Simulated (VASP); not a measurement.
These are PBEsol GGA with spin-orbit coupling, VASP's PBE PAW potentials (set 64) (plane waves; VASP 6.6.1) values and carry that method's errors.

VASP ran on this input.

### INCAR
```
ISMEAR  =  -1   # Fermi-Dirac
ISIF  =  2   # forces and stress, cell fixed
NELM  =  100
LNONCOLLINEAR  =  .TRUE.
LSORBIT  =  .TRUE.
ENCUT  =  300   # plane-wave cut-off (eV)
LWAVE  =  .FALSE.
SIGMA  =  0.1   # width (eV)
GGA  =  PS   # PBEsol
LORBIT  =  11   # lm-projected
GGA_COMPAT  =  .FALSE.
PREC  =  Accurate
LREAL  =  .FALSE.
ALGO  =  Normal   # blocked Davidson
LASPH  =  .TRUE.   # aspherical one-centre terms
LCHARG  =  .FALSE.
MAGMOM  =  21*0.0
LMAXMIX  =  4
EDIFF  =  1E-6
SYSTEM  =  Tl2Rh3S2
```

File POSCAR:
```
Tl2Rh3S2
4.6982070
  0.6061642239   0.3499690414   1.0000000000
 -0.6061642239   0.3499690414   1.0000000000
  0.0000000000  -0.6999380828   1.0000000000
Tl Rh S
2 3 2
Cart
  0.0000000000   0.0000000000   0.0000000000
  0.0000000000   0.0000000000   1.5000000000
  0.3030821120   0.1749845207   0.5000000000
 -0.3030821120   0.1749845207   0.5000000000
  0.0000000000  -0.3499690414   0.5000000000
 -0.0000000000   0.0000000000   2.1591510000
 -0.0000000000  -0.0000000000   0.8408490000
```

**KPOINTS**
```
kpoints
0
G
 5 5 5
```

POTCAR, in this order: Tl_d Rh_pv S (PBE.64 set). Program: vasp_ncl.

At this cut-off the stress carries a Pulay error, which pulls relaxed volumes low.

Question: What does the run give for the energy per atom (σ→0), pressure, largest force, band gap (on the k-mesh)?

Answer: 
```json
{
  "energy per atom (σ→0)": "-5.988 eV/atom",
  "band gap (on the k-mesh)": "none (metal, semimetal or under 0.01 eV)",
  "pressure": "-4.04 GPa",
  "largest_force": "0.00443 Ha/bohr"
}
```

File OSZICAR:
```
...
DAV:   8    -0.419905234266E+02    0.14143E+00   -0.50281E-01  3936   0.440E+00    0.166E+00
DAV:   9    -0.419873231954E+02    0.32002E-02   -0.45436E-02  4064   0.104E+00    0.716E-01
DAV:  10    -0.419859950988E+02    0.13281E-02   -0.53701E-03  4018   0.422E-01    0.271E-01
DAV:  11    -0.419858411836E+02    0.15392E-03   -0.13849E-03  3990   0.177E-01    0.108E-01
DAV:  12    -0.419858316466E+02    0.95370E-05   -0.93165E-05  4158   0.522E-02    0.355E-02
DAV:  13    -0.419858378046E+02   -0.61580E-05   -0.16076E-05  4002   0.192E-02    0.166E-02
DAV:  14    -0.419858378630E+02   -0.58411E-07   -0.79494E-07  2364   0.497E-03
   1 F= -.41985838E+02 E0= -.41919421E+02  d E =-.132834E+00  mag=    -0.0000     0.0000     0.0000
```

The structure comes from a computed database's Tl2Rh3S2 entry (R-3m); how it stands against other phases isn't given here. The cell was not relaxed at this level. The run is one of a series of settings (GGA_COMPAT = .FALSE., LNONCOLLINEAR = .TRUE., LSORBIT = .TRUE., MAGMOM = 0.0 0.0 0.0 0.0 0.0 0.0 0.0 0.0 0.0 0.0 0.0 0.0 0.0 0.0 0.0 0.0 0.0 0.0 0.0 0.0 0.0, program vasp_ncl against the base run), some of them coarse on purpose.
